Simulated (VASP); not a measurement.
# Si (P1) in VASP: a series of runs, part 2 of 2

VASP 6.6.1. The steps go on from the part before.

**3. Single point, PBE**

Input file INCAR:

```
SYSTEM = Si
PREC = Accurate ; ENCUT = 520
EDIFF = 1E-7 ; ISMEAR = -1
SIGMA = 0.36 ; LREAL = Auto
LASPH = .TRUE. ; NELM = 100
ALGO = Normal ; ISIF = 2
LWAVE = .FALSE. ; LCHARG = .FALSE.
GGA = PE ; NBANDS = 46
```

Input file KPOINTS:

```
regular mesh
0
G
  2 2 2
  0 0 0
```

Input file POSCAR:

```
Si
1.0
    0.0000000000      5.6052810000      5.6052810000
    5.6052810000      0.0000000000      5.6052810000
    5.6052810000      5.6052810000      0.0000000000
Si
16
Direct
    0.0739838021     -0.0071182872     -0.0210515762
    0.0815213368      0.2288288491      0.0977203462
   -0.1912214571     -0.0537974813      0.7044695886
    0.1581276657      0.0629495649      0.6404942054
    0.0845095902      0.5935117258     -0.0817621811
    0.1494305103      0.6096215337      0.1602417435
   -0.0282055440      0.5007777487      0.5581878946
    0.1551304921      0.6506453468      0.5909873207
    0.4145911686      0.0925734142     -0.0512909165
    0.6322698184      0.1032330047      0.0762762830
    0.5242645284      0.0194191870      0.4331183397
    0.5599986870      0.2150204423      0.5841723189
    0.6233674993      0.4818580906     -0.0910659073
    0.5469128131      0.7211235262      0.1462727738
    0.5016876050      0.5534423698      0.4853101923
    0.6408153311      0.6700734539      0.6040642744
```

Potentials or basis: VASP PAW PBE potentials, release 64 (Si).

Started as:

```sh
$ cat potpaw_PBE.64/Si/POTCAR > POTCAR
$ mpirun -np 1 vasp_std > vasp.out
```

OUTCAR:

```text
SYSTEM = Si
   PREC = Accurate
   ENCUT = 520
   EDIFF = 1E-7
   ISMEAR = -1
   LREAL = Auto
   LASPH = .TRUE.
   NELM = 100
   ISIF = 2
   GGA = PE

 ion  position               nearest neighbor table
   1  0.074  0.993  0.979-   4 2.25   2 2.51   6 2.52  10 2.92   9 3.04
   2  0.082  0.229  0.098-   9 2.20   5 2.51   1 2.51
   3  0.809  0.946  0.704-  12 2.23   8 2.65   9 2.73   5 2.88   4 3.08
   4  0.158  0.063  0.640-   1 2.25  11 2.46   7 2.87   3 3.08
   5  0.085  0.594  0.918-   8 2.21   6 2.29   2 2.51   3 2.88
   6  0.149  0.610  0.160-   5 2.29   1 2.52   7 2.59  13 3.14
[... 595 lines left out ...]
  Total       -2.4238180      6.6351442     -6.7883142      1.2994225     -3.7415658     -8.7766623
  in kB      -11.0252493     30.1813584    -30.8780848      5.9106984    -17.0193042    -39.9225070
  external PRESSURE =      -3.9073253 kB  Pullay stress =       0.0000000 kB

 VOLUME and BASIS-vectors are now :
 -----------------------------------------------------------------------------
  energy-cutoff  :      520.00
  volume of cell :      352.23
      direct lattice vectors                 reciprocal lattice vectors
     0.000000000  5.605281000  5.605281000    -0.089201594  0.089201594  0.089201594
     5.605281000  0.000000000  5.605281000     0.089201594 -0.089201594  0.089201594
     5.605281000  5.605281000  0.000000000     0.089201594  0.089201594 -0.089201594

 POSITION                                       TOTAL-FORCE (eV/Angst)
 -----------------------------------------------------------------------------------
     11.05266      5.90198      5.98008         1.202059      0.650078     -1.214031
      1.83040      1.00470      1.73960         0.997033     -1.169578     -0.966769
      9.25248      8.48218      9.83716        -0.876343      2.455402      0.581476
      3.94300      4.47650      1.23920        -0.171043     -1.605391      0.508791
      8.47378      5.62068      3.80050         0.810825      0.692550     -1.568649
      4.31530      1.73580      4.25470         0.631631      0.255633      1.055585
[... 8 lines left out ...]
      5.82250      5.53240      5.91430         0.476210      0.766076      1.057647
      7.14190      6.97790      7.34790        -0.506465     -3.428578      0.675528
 -----------------------------------------------------------------------------------
    total drift:                               -0.005953      0.009061     -0.003479

  FREE ENERGIE OF THE ION-ELECTRON SYSTEM (eV)
  ---------------------------------------------------
  free  energy   TOTEN  =       -76.2871657370 eV

  energy  without entropy=      -72.9079860831  energy(sigma->0) =      -74.59757591
```

OSZICAR:

```text
N       E                     dE             d eps       ncg     rms          rms(c)
DAV:   1     0.156927324063E+03    0.15693E+03   -0.23577E+04   736   0.113E+03
DAV:   2    -0.627324012351E+02   -0.21966E+03   -0.20678E+03   870   0.165E+02
DAV:   3    -0.776232208319E+02   -0.14891E+02   -0.14312E+02   944   0.374E+01
DAV:   4    -0.780385233734E+02   -0.41530E+00   -0.41175E+00   912   0.744E+00
DAV:   5    -0.780509794238E+02   -0.12456E-01   -0.12430E-01   930   0.123E+00    0.123E+01
DAV:   6    -0.765688917498E+02    0.14821E+01   -0.23248E+00   848   0.490E+00    0.707E+00
DAV:   7    -0.762908386887E+02    0.27805E+00   -0.16531E+00   896   0.374E+00    0.217E+00
DAV:   8    -0.762860042971E+02    0.48344E-02   -0.14653E-01   872   0.136E+00    0.889E-01
DAV:   9    -0.762867716179E+02   -0.76732E-03   -0.14890E-02   880   0.430E-01    0.311E-01
DAV:  10    -0.762868972056E+02   -0.12559E-03   -0.21782E-03   880   0.157E-01    0.137E-01
DAV:  11    -0.762871370237E+02   -0.23982E-03   -0.47684E-04   872   0.780E-02    0.417E-02
DAV:  12    -0.762871514932E+02   -0.14470E-04   -0.57404E-05   896   0.269E-02    0.213E-02
DAV:  13    -0.762871650576E+02   -0.13564E-04   -0.26337E-05   832   0.173E-02    0.475E-03
DAV:  14    -0.762871652937E+02   -0.23603E-06   -0.19010E-06   960   0.392E-03    0.242E-03
DAV:  15    -0.762871656787E+02   -0.38505E-06   -0.11245E-06   832   0.247E-03    0.745E-04
DAV:  16    -0.762871657370E+02   -0.58279E-07   -0.50350E-07   520   0.815E-04
   1 F= -.76287166E+02 E0= -.74597576E+02  d E =-.337918E+01
```

Wall time 2.5 min (1 thread of Intel Xeon Platinum 8488C (Sapphire Rapids), shared host); peak memory 0.47 GiB.

Results:

```yaml
Free_energy: -76.2872 eV
Pressure: -0.4 GPa
Largest_force: 4.537 eV/Å
```

Forces in eV/Å, atoms in the order of the input:
```
Si   1.202  0.650 -1.214
Si   0.997 -1.170 -0.967
Si  -0.876  2.455  0.581
Si  -0.171 -1.605  0.509
Si   0.811  0.693 -1.569
Si   0.632  0.256  1.056
Si  -2.292  1.800  1.046
Si   0.120 -2.095 -0.576
Si  -0.845  1.407  0.414
Si  -0.482 -0.157  1.482
Si   1.591 -0.254  0.013
Si  -1.061 -0.819 -1.043
Si   2.208  3.162 -2.390
Si  -1.801 -1.662  0.925
Si   0.476  0.766  1.058
Si  -0.506 -3.429  0.676
```

Caveat: the k points lie up to 0.49 Å⁻¹ apart; forces of over 1 eV/Å act on the atoms, so gaps and moduli don't describe the material at rest.

**4. Single point, PBE**

Input file INCAR:

```
SYSTEM = Si
  ALGO = Normal
  EDIFF = 1E-7
  ENCUT = 520
  GGA = PE
  ISIF = 2
  ISMEAR = -1
  LASPH = .True.
  LCHARG = .False.
  LREAL = Auto
  LWAVE = .False.
  NBANDS = 46
  NELM = 100
  PREC = Accurate
  SIGMA = 0.36
```

Input file KPOINTS:

```
k-points
0
Gamma
  2 2 2
  0 0 0
```

Input file POSCAR:

```
Si
1.0
    0.0000000000      5.6052810000      5.6052810000
    5.6052810000      0.0000000000      5.6052810000
    5.6052810000      5.6052810000      0.0000000000
Si
16
Direct
    0.0207661311      0.0351989490      0.0049774489
    0.0717716025      0.2810207017      0.1300559240
   -0.2100251531     -0.0420407113      0.7975068511
    0.0400693560      0.1450596322      0.5915849714
    0.0581059183      0.6314045629     -0.0135764826
    0.0783903608      0.7114362331      0.2101411151
   -0.0379998790      0.4602445444      0.6315294452
    0.0431824917      0.7230592008      0.6535354784
    0.3998193846      0.0939827994     -0.1114484715
    0.7131578238      0.1717398289     -0.0546181360
    0.4082846159      0.1362911155      0.3638800624
    0.5474301824      0.1840228884      0.5293044185
    0.6798410285      0.4834547991     -0.0222290372
    0.4341530781      0.7255033245      0.1379859458
    0.4506732134      0.5320785880      0.5150589239
    0.5488395675      0.7542708385      0.5700160260
```

Potentials or basis: VASP PAW PBE potentials, release 64 (Si).

Started as:

```sh
$ cat potpaw_PBE.64/Si/POTCAR > POTCAR
$ mpirun -np 1 vasp_std > vasp.out
```

OUTCAR:

```text
SYSTEM = Si
   EDIFF = 1E-7
   ENCUT = 520
   GGA = PE
   ISIF = 2
   ISMEAR = -1
   LASPH = .True.
   LREAL = Auto
   NELM = 100
   PREC = Accurate

 ion  position               nearest neighbor table
   1  0.021  0.035  0.005-   6 2.20  10 2.31   2 2.84   9 2.88   4 2.88   5 3.14
   2  0.072  0.281  0.130-   5 2.38   9 2.57   1 2.84
   3  0.790  0.958  0.798-  10 2.20   8 2.21   4 2.47   9 2.54   5 2.70  12 2.87
   4  0.040  0.145  0.592-   7 2.40   3 2.47  11 2.54  10 2.72   1 2.88   8 3.12
   5  0.058  0.631  0.986-   6 2.26   2 2.38   8 2.41   3 2.70   1 3.14
   6  0.078  0.711  0.210-   1 2.20   5 2.26  14 2.63   7 2.84
[... 596 lines left out ...]
  in kB      -14.9986396    -46.8708579    -41.2837628     -6.5346942     -0.8125068     12.8867211
  external PRESSURE =     -34.3844201 kB  Pullay stress =       0.0000000 kB

 VOLUME and BASIS-vectors are now :
 -----------------------------------------------------------------------------
  energy-cutoff  :      520.00
  volume of cell :      352.23
      direct lattice vectors                 reciprocal lattice vectors
     0.000000000  5.605281000  5.605281000    -0.089201594  0.089201594  0.089201594
     5.605281000  0.000000000  5.605281000     0.089201594 -0.089201594  0.089201594
     5.605281000  5.605281000  0.000000000     0.089201594  0.089201594 -0.089201594

 POSITION                                       TOTAL-FORCE (eV/Angst)
 -----------------------------------------------------------------------------------
      0.22520      0.14430      0.31370         0.639647     -0.596767      2.054730
      2.30420      1.13130      1.97750        -0.610293      0.170713     -0.382686
      9.83988      8.89828      9.79766        -0.300606     -1.081597     -0.765107
      4.12910      3.54060      1.03770        -0.322109      0.255955      0.395399
      9.06838      5.85488      3.86490        -0.762774     -0.488261     -0.383250
      5.16570      1.61730      4.42720         0.213006      2.316708     -0.703194
[... 8 lines left out ...]
      5.86950      5.41320      5.50860         0.374272     -1.143175      0.675199
      7.42300      6.27150      7.30430        -0.545228      0.228080     -0.237599
 -----------------------------------------------------------------------------------
    total drift:                                0.000177     -0.002038     -0.000577

  FREE ENERGIE OF THE ION-ELECTRON SYSTEM (eV)
  ---------------------------------------------------
  free  energy   TOTEN  =       -75.8257528776 eV

  energy  without entropy=      -72.3467830883  energy(sigma->0) =      -74.08626798
```

stdout:

```text
POSCAR found type information on POSCAR Si
 POSCAR found :  1 types and      16 ions
 scaLAPACK will be used
 LDA part: xc-table for (Slater+PW92), standard interpolation
 POSCAR, INCAR and KPOINTS ok, starting setup
 FFT: planning ... GRIDC
 FFT: planning ... GRID_SOFT
 FFT: planning ... GRID
 WAVECAR not read
 entering main loop
```

Wall time 3.7 min (1 thread of Intel Xeon Platinum 8488C (Sapphire Rapids), shared host); peak memory 0.47 GiB.

What came out:

- Free energy: -75.8258 eV
- Pressure: -3.4 GPa
- Largest force: 2.708 eV/Å
- Band gap on the k mesh: zero (band 32 reaches 5.11 eV, above the bottom of band 33 at 4.88 eV)

Forces in eV/Å, atoms in the order of the input:
```
Si   0.640 -0.597  2.055
Si  -0.610  0.171 -0.383
Si  -0.301 -1.082 -0.765
Si  -0.322  0.256  0.395
Si  -0.763 -0.488 -0.383
Si   0.213  2.317 -0.703
Si   0.983 -0.926  0.489
Si  -2.322  1.052  0.157
Si   0.802  0.275 -1.320
Si   2.707 -0.041  0.025
Si  -0.938 -0.012 -0.485
Si   0.703  0.287  0.674
Si  -1.428 -0.026  0.338
Si   0.806 -0.270 -0.531
Si   0.374 -1.143  0.675
Si  -0.545  0.228 -0.238
```

Caveat: the k points lie up to 0.49 Å⁻¹ apart; forces of over 1 eV/Å act on the atoms, so gaps and moduli don't describe the material at rest.
